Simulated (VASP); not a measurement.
Level of theory: rev-vdW-DF2, VASP's PBE PAW potentials (set 64) (plane waves; VASP 6.6.1).

VASP input:

### INCAR
```
SYSTEM  =  MgF2
PREC  =  Accurate; ENCUT  =  520; LREAL  =  .FALSE.
LASPH  =  .TRUE.
EDIFF  =  1E-6; NELM  =  100; ALGO  =  Normal
ISMEAR  =  0; SIGMA  =  0.05
GGA  =  MK; LUSE_VDW  =  .TRUE.; AGGAC  =  0.0
PARAM1  =  0.1234568; PARAM2  =  0.7114; ZAB_VDW  =  -1.8867
IBRION  =  2; NSW  =  60; ISIF  =  3
EDIFFG  =  -0.02
LWAVE  =  .FALSE.; LCHARG  =  .FALSE.
```

### POSCAR
```
MgF2
1
    4.6200000000     0.0000000000     0.0000000000
    0.0000000000     4.6200000000     0.0000000000
    0.0000000000     0.0000000000     3.0500000000
Mg F
2 4
Direct
  0.0000000000   0.0000000000   0.0000000000
  0.5000000000   0.5000000000   0.5000000000
  0.3030000000   0.3030000000   0.0000000000
  0.8030000000   0.1970000000   0.5000000000
  0.1970000000   0.8030000000   0.5000000000
  0.6970000000   0.6970000000   0.0000000000
```

**KPOINTS**
```
Automatic mesh
0
Gamma
5 5 7
0 0 0
```

POTCAR, in this order: Mg F (PBE.64 set). Program: vasp_std.

Q: Predict the energy per atom (σ→0), volume per atom, band gap (on the k-mesh).

A: 
```
Quantity                          Result
------------------------  --------------
energy per atom (σ→0)     -3.841 eV/atom
band gap (on the k-mesh)         6.98 eV
volume per atom            11.04 Å³/atom
```

File OSZICAR:
```
...
       N       E                     dE             d eps       ncg     rms          rms(c)
DAV:   1    -0.231436098006E+02   -0.10406E+00   -0.18219E+00  1048   0.127E+01    0.253E+00
DAV:   2    -0.230467238157E+02    0.96886E-01   -0.43886E-01  1084   0.534E+00    0.303E-01
DAV:   3    -0.230455175339E+02    0.12063E-02   -0.31111E-03   996   0.502E-01    0.156E-01
DAV:   4    -0.230449382990E+02    0.57923E-03   -0.51021E-04  1124   0.236E-01    0.186E-02
DAV:   5    -0.230449384931E+02   -0.19410E-06   -0.25867E-05  1064   0.418E-02    0.676E-03
DAV:   6    -0.230449375424E+02    0.95079E-06   -0.78353E-07   668   0.887E-03
   2 F= -.23044938E+02 E0= -.23044938E+02  d E =-.538849E-02
```

The compound is MgF2 in the rutile structure. This run relaxes it. Symmetry was kept, so distortions that lower it aren't found.
